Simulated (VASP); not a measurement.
Calculation: PBE GGA, VASP's PBE PAW potentials (set 64) (plane waves; VASP).

The input files of a VASP run:

**POSCAR**
```
SiSe2
1
   -3.1847204770     5.4478883324     2.9650636153
    3.1847204770    -5.4478883324     2.9650636153
    3.1847204770     5.4478883324    -2.9650636153
Se Si
4 2
Direct
  0.8868466903   0.8021746661   0.6890213566
  0.3868466903   0.6978253339   0.0846720242
  0.6131533097   0.3021746661   0.9153279758
  0.1131533097   0.1978253339   0.3109786434
  0.7500000000   0.7500000000   1.0000000000
  0.2500000000   0.2500000000   1.0000000000
```

File KPOINTS:
```
k-points along high-symmetry lines
8
Line-mode
Reciprocal
  0.000000   0.000000   0.000000 ! GAMMA
  0.500000  -0.500000   0.500000 ! X

  0.500000  -0.500000   0.500000 ! X
  0.335799  -0.335799   0.664201 ! F_0

 -0.335799   0.335799   0.335799 ! SIGMA_0
  0.000000   0.000000   0.000000 ! GAMMA

  0.000000   0.000000   0.000000 ! GAMMA
  0.333763   0.333763  -0.333763 ! LAMBDA_0

  0.666237  -0.333763   0.333763 ! G_0
  0.500000  -0.500000   0.500000 ! X

  0.000000   0.000000   0.000000 ! GAMMA
  0.000000   0.500000   0.000000 ! R

  0.000000   0.500000   0.000000 ! R
  0.250000   0.250000   0.250000 ! W

  0.250000   0.250000   0.250000 ! W
  0.500000   0.000000   0.000000 ! S

  0.500000   0.000000   0.000000 ! S
  0.000000   0.000000   0.000000 ! GAMMA

  0.000000   0.000000   0.000000 ! GAMMA
  0.000000   0.000000   0.500000 ! T

  0.000000   0.000000   0.500000 ! T
  0.250000   0.250000   0.250000 ! W
```

### INCAR
```
SYSTEM = SiSe2
PREC = Accurate; ENCUT = 400; LREAL = .FALSE.
LASPH = .TRUE.; ICHARG = 11
EDIFF = 1E-6; NELM = 100; ALGO = Normal
LMAXMIX = 4
ISMEAR = 0; SIGMA = 0.05
GGA = PE
LWAVE = .FALSE.; LCHARG = .FALSE.
```

POTCAR, in this order: Se Si (PBE.64 set). Program: vasp_std. Read from the step before: CHGCAR.

The resulting files:

File OSZICAR:
```
       N       E                     dE             d eps       ncg     rms          rms(c)
DAV:   1     0.152398544510E+03    0.15240E+03   -0.10504E+04  3520   0.104E+03
DAV:   2    -0.139859155393E+02   -0.16638E+03   -0.16059E+03  4892   0.186E+02
DAV:   3    -0.273169192662E+02   -0.13331E+02   -0.13222E+02  4248   0.607E+01
DAV:   4    -0.276098074486E+02   -0.29289E+00   -0.29201E+00  4588   0.988E+00
DAV:   5    -0.276164678789E+02   -0.66604E-02   -0.66573E-02  4296   0.144E+00
DAV:   6    -0.276167183108E+02   -0.25043E-03   -0.25041E-03  5008   0.261E-01
DAV:   7    -0.276167221975E+02   -0.38867E-05   -0.38866E-05  4300   0.321E-02
DAV:   8    -0.276167223576E+02   -0.16011E-06   -0.16011E-06  3340   0.561E-03
   1 F= -.27616722E+02 E0= -.27616722E+02  d E =-.138013E-14
```

### OUTCAR
```
 val. band max:        0.4553263087   @ k =  -0.2878   0.2878   0.2878

 cond. band min:       2.5532246558   @ k =   0.5950  -0.4050   0.4050



 k-point     1 :       0.0000    0.0000    0.0000
  band No.  band energies     occupation
      1     -13.6533      2.00000
      2     -12.0408      2.00000
      3     -11.7001      2.00000
      4     -11.6369      2.00000
      5      -7.0442      2.00000
      6      -5.7416      2.00000
      7      -4.1342      2.00000
      8      -3.0913      2.00000
      9      -3.0351      2.00000
     10      -2.1965      2.00000
     11      -2.1381      2.00000
     12      -1.1827      2.00000
     13      -1.0388      2.00000
     14      -0.3823      2.00000
     15      -0.2924      2.00000
     16       0.1741      2.00000
     17       3.3029      0.00000
     18       3.4803      0.00000
     19       3.7868      0.00000
     20       5.1456      0.00000

 k-point     2 :       0.0714   -0.0714    0.0714
  band No.  band energies     occupation
      1     -13.6499      2.00000
      2     -12.0407      2.00000
      3     -11.7013      2.00000
      4     -11.6439      2.00000
      5      -7.0469      2.00000
      6      -5.7303      2.00000
      7      -4.1235      2.00000
      8      -3.0787      2.00000
      9      -3.0296      2.00000
     10      -2.1840      2.00000
     11      -2.1287      2.00000
     12      -1.1947      2.00000
     13      -1.0488      2.00000
     14      -0.4003      2.00000
     15      -0.3408      2.00000
     16       0.1822      2.00000
     17       3.3664      0.00000
     18       3.4290      0.00000
     19       3.8302      0.00000
     20       5.0606      0.00000

 k-point     3 :       0.1429   -0.1429    0.1429
  band No.  band energies     occupation
      1     -13.6405      2.00000
      2     -12.0405      2.00000
      3     -11.7047      2.00000
      4     -11.6637      2.00000
      5      -7.0545      2.00000
      6      -5.6986      2.00000
...
```

The density is held fixed in this step, so its total energy and stress have no physical meaning. Without a dispersion term in the relaxation, distances and binding between the weakly bound layers, chains or molecules are unreliable, and so is what depends on them.

The structure was generated: SiSe2 was put into the SiS2 type (Ibam), which need not be its known phase. It was relaxed first, which changed the volume by +14 %.
